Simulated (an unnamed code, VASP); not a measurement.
# TiTe2: VASP beside the unnamed code, part 2 of 2

Wanted: the spread between two codes on one cell, functional and k mesh. Of the first pair: The structure shown is the start of the unnamed-code relaxation below; VASP solves that cell, so the two are compared at the walk's first step.

VASP 6.6.1 and the unnamed code.

So far. Step 6 (VASP: single point, PBE, relaxed atoms in a fixed cell …): The run ends at a pressure of -0.53 GPa, with forces up to 0.0094 eV/Å.

## (8) the unnamed code: relaxation, PBE

Level of this step: the unnamed code beside VASP: Kohn-Sham DFT, plane waves, PBE (unnamed code).

The two programs are compared at the cell with which this relaxation starts, whose forces are those of its first step.

The structure compared here is the start of the unnamed-code relaxation; VASP solves that cell, so the two are compared at the walk's first step.

Input file input.yaml:

```yaml
crystal:
  lattice:
    - [3.7915277833, 0.0, 0.0]
    - [-1.8957638916, 3.2510488906, 0.0]
    - [0.0, 0.0, 30.424]
  atoms:
    - { symbol: Ti, position: [0.0, 0.0, 0.328687878] }
    - { symbol: Te, position: [0.3333333333, 0.6666666667, 0.3859427272] }
    - { symbol: Te, position: [0.6666666667, 0.3333333333, 0.2714330288] }
  periodic: [true, true, false]
kpoints:
  mp_grid: { grid: [12, 12, 1] }
hamiltonian:
  xc: pbe
  pseudopotentials: { kind: paw, paw: { folder: soft_1 } }
scf:
  occupations: { method: methfessel_paxton, width: 0.2 }
output:
  forces: true
  stress: true
  eigenvalues: true
relax:
  adjacent_minimum: "off"
  f_tol: 0.001
  max_steps: 60
```

Command:

```
$ dft run input.yaml --threads 8 --pin off --max-ram 16384MiB --backend cpu --events-out ev --progress --plain --runs-dir out
```

Numbers of over 12 decimals in the logs are rounded to 6 here.

What it wrote:

```text
[...]
Crystal: 3 atoms, lattice volume = 375.020 Å³
Basis set: ecut = 420 eV, 7361 PW (Γ), exchange–correlation on 54×54×432 points (8 copies of the dense FFT grid, shifted against one another)
Bands: 27, of which v1, the nominal top of the filled ones, is band 22 counted from 1 (21 counted from 0)
Symmetry: 4 space group operations
[...]
--- Relaxed structure (4 steps of the walk, 3 accepted, 0 SCFs on fresh bases) ---
  F+E_penalty+E_count = -16461.84913279 eV   max|allowed force component| = 1.445e-4 eV/Å
  cell:  # Å, volume = 375.0197 Å³
    - [3.7915277833, -2.9156319878952297e-11, 0.0]
    - [-1.895763891625, 3.251049, 0.0]
    - [0.0, 0.0, 30.424]
  atoms:
    - { symbol: Ti, position: [0.0, 0.0, 0.328688] }
    - { symbol: Te, position: [0.334159, 0.668318, 0.385670] }
    - { symbol: Te, position: [0.665841, 0.331682, 0.271706] }
[key lines of the parts left out:]
SCF converged after 5 iterations
Free energy (F): -16461.849133 eV
Fermi energy:    -4.858324 eV
P = ½ c Tr σ = -0.2750 N/m
```

It took 5.3 s on 8 threads of AMD EPYC 9B45 (Zen 5), shared host; peak memory 1.1 GiB.

## (9) VASP: single point, PBE, start cell, pair 3

The same cell, functional, mesh and smearing now go to VASP, with its own data sets.

Input file INCAR:

```
SYSTEM = TiTe2
PREC = Accurate
ENCUT = 400
EDIFF = 1E-06
NELM = 120
ISMEAR = 1
SIGMA = 0.2
LREAL = .FALSE.
ALGO = Normal
GGA = PE
NBANDS = 18
LASPH = .TRUE.
LORBIT = 11
LWAVE = .FALSE.
LCHARG = .FALSE.
ISIF = 2
LDIPOL = .TRUE.
IDIPOL = 3
DIPOL = 0.5 0.5 0.329
LVHAR = .TRUE.
GGA_COMPAT = .FALSE.
NELMDL = -8
KPAR = 2
```

Input file POSCAR:

```
TiTe2
1.0
    3.7915277833      0.0000000000      0.0000000000
   -1.8957638916      3.2510488906      0.0000000000
    0.0000000000      0.0000000000     30.4240000000
Ti Te
1 2
Direct
    0.0000000000      0.0000000000      0.3286878780
    0.3333333361      0.6666666722      0.3859427426
    0.6666666639      0.3333333277      0.2714330134
```

Input file KPOINTS:

```
Automatic mesh
0
Gamma
12 12 1
0 0 0
```

PAW data sets: Ti_sv and Te (PBE family, release 64).

Command:

```
$ mpirun -np 2 vasp_std
```

What it wrote:

```text
[... set-up lines as in an earlier step ...]
 entering main loop
       N       E                     dE             d eps       ncg     rms          rms(c)
DAV:   1     0.139270225476E+03    0.13927E+03   -0.91378E+03  1892   0.795E+02
DAV:   2     0.813890202721E-01   -0.13919E+03   -0.13699E+03  2056   0.212E+02
DAV:   3    -0.175837405539E+02   -0.17665E+02   -0.17575E+02  2892   0.673E+01
DAV:   4    -0.185261966010E+02   -0.94246E+00   -0.93845E+00  2158   0.153E+01
[...]
DAV:  26    -0.161818805593E+02   -0.24202E-05   -0.95404E-08  1302   0.121E-03    0.123E-03
DAV:  27    -0.161818819893E+02   -0.14300E-05   -0.17651E-08  1064   0.617E-04    0.627E-04
DAV:  28    -0.161818825914E+02   -0.60203E-06   -0.72426E-09   976   0.306E-04
   1 F= -.16181883E+02 E0= -.16183239E+02  d E =0.407042E-02
```

From OUTCAR (step 9):

```text
  Total       -0.5385374     -0.2378849     -0.2746376     -0.0000000      0.0718314      0.0000000
  in kB       -2.3007657     -1.0163036     -1.1733200     -0.0000000      0.3068814      0.0000000
  external PRESSURE =      -1.4967964 kB  Pullay stress =       0.0000000 kB

 POSITION                                       TOTAL-FORCE (eV/Angst)
 -----------------------------------------------------------------------------------
      0.00000      0.00000     10.00000         0.000000     -0.000000      0.000000
      0.00000      2.16737     11.74192         0.000000      0.020667     -0.056611
      1.89576      1.08368      8.25808        -0.000000     -0.020667      0.056611
 -----------------------------------------------------------------------------------
    total drift:                               -0.000000     -0.000000      0.000039

  FREE ENERGIE OF THE ION-ELECTRON SYSTEM (eV)
  ---------------------------------------------------
  free  energy   TOTEN  =       -16.1818825914 eV

  energy  without entropy=      -16.1859530116  energy(sigma->0) =      -16.18323940

[... 3 further parts left out ...]
[key lines of the parts left out:]
E-fermi :  -2.3718
```

The run ends at a pressure of -0.15 GPa, with forces up to 0.060 eV/Å.

## (10) Differences

What differs besides the data sets and the points named for the pairs above, as far as they apply: the data sets hold 44 valence electrons in the unnamed code (on its PAW soft_1 files) and 24 in VASP. Total energies have different zeros and are not compared.

Forces (eV/Å; atoms numbered as in POSCAR):

```
atom       unnamed x, y, z          VASP x, y, z
 Ti1   0.000, 0.000, 0.000   0.000, 0.000, 0.000
 Te2  0.000, 0.020, -0.068  0.000, 0.021, -0.057
 Te3  0.000, -0.020, 0.068  0.000, -0.021, 0.057
```

The forces differ by 5.5 meV/Å r.m.s., which is 19.3 % of the r.m.s. force of 0.028 eV/Å (both taken over all components). Where the cell holds vacuum, a pressure given here is an average over it and none of the material.

## (11) Summary of results

```yaml
r_m_s_force_difference_single_point_pbe_start_cell_pair_1: 4.6 meV/Å
r_m_s_force_difference_single_point_pbe_relaxed_atoms_in_a_fixed_cell_pair_2: 4.4 meV/Å
r_m_s_force_difference_single_point_pbe_start_cell_pair_3: 5.5 meV/Å
```

What this shows: The r.m.s. force difference is 5.5 meV/Å (single point, PBE, start cell, pair 3), within the 12 meV/Å picked in this series as the mark of a large difference. The data sets hold unlike numbers of valence electrons (44 in the unnamed code and 24 in VASP), so part of the differences may come from the potentials. 13 further pairs of this series are not shown here. Such differences can come from data sets, numerical settings and the points named under the comparisons, not from the functional's error against experiment.

[Lines on the potential files, build, host, timing and source positions are cut from VASP's logs without a mark.]

[Logs are printed without paths, hosts, clocks, repeated set-up lines and the standing remarks that a program may print on its own settings, such as how far it seeks lower states.]

[Hosts, paths, dates, database ids (printed as entryN), source tags and the programs' standing remarks are cut or masked in the printed files.]

[VASP runs that did not converge can be left out without a line of their own.]
